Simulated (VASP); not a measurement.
Calculation: PBEsol GGA, VASP's PBE PAW potentials (set 64) (plane waves; VASP).

VASP ran on this input.

INCAR:
```
SYSTEM = PbI2
PREC = Accurate
ENCUT = 480
EDIFF = 1E-7
NELM = 100
ALGO = Normal
LREAL = .FALSE.
LASPH = .TRUE.
ISMEAR = 0
SIGMA = 0.05
GGA = PS
LMAXMIX = 4
LWAVE = .FALSE.
LCHARG = .FALSE.
ISIF = 3
IBRION = 2
NSW = 40
EDIFFG = -0.01
PSTRESS = 150
```

### KPOINTS
```
Automatic mesh
0
Gamma
6 6 4
0 0 0
```

### POSCAR
```
PbI2
1.0
  1.9237620540  -3.3320544867   0.0000000000
  1.9237620540   3.3320544867   0.0000000000
  0.0000000000   0.0000000000   6.6604047569
Pb I
1 2
direct
  0.0000000000   0.0000000000   0.0000000000
  0.3333330000   0.6666670000   0.3093263464
  0.6666670000   0.3333330000   0.6906736536
```

POTCAR, in this order: Pb_d I (PBE.64 set). Program: vasp_std.

Without a dispersion term in the relaxation, distances and binding between the weakly bound layers, chains or molecules are unreliable, and so is what depends on them. Unless said otherwise, spin-orbit coupling is left out, though it shifts the bands of the heavy elements here.

### Question
Estimate the energy per atom (σ→0, without the pressure-volume term) and the band gap (on the k-mesh).

### Answer

```yaml
energy per atom (σ→0): -2.690 eV/atom
band gap (on the k-mesh): none (metal, semimetal or under 0.01 eV)
```

OSZICAR:
```
...
DAV:   8    -0.807095201804E+01    0.16747E-02   -0.12458E-02   954   0.106E+00    0.333E-01
DAV:   9    -0.807095443518E+01   -0.24171E-05   -0.13628E-03   964   0.261E-01    0.115E-01
DAV:  10    -0.807097095737E+01   -0.16522E-04   -0.11866E-04  1064   0.106E-01    0.452E-02
DAV:  11    -0.807097111484E+01   -0.15747E-06   -0.24859E-05  1082   0.435E-02    0.765E-03
DAV:  12    -0.807097145139E+01   -0.33655E-06   -0.21371E-06  1022   0.127E-02    0.334E-03
DAV:  13    -0.807097133678E+01    0.11461E-06   -0.32036E-07   760   0.813E-03    0.278E-03
DAV:  14    -0.807097128468E+01    0.52103E-07   -0.52327E-08   466   0.419E-03
   1 F= -.76776183E-01 E0= -.76508366E-01  d E =-.767762E-01
```

The compound is PbI2 in the 1T layered structure. It was relaxed first under an external pressure of 15 GPa, with the 1T symmetry kept, though PbI2 takes other structures under pressure. F and E0 in the last line of OSZICAR include the pressure-volume term; the energy per atom doesn't. The k-mesh is coarse (spacing up to 0.31 per Å, 2π included), so the numbers may not be converged in it.
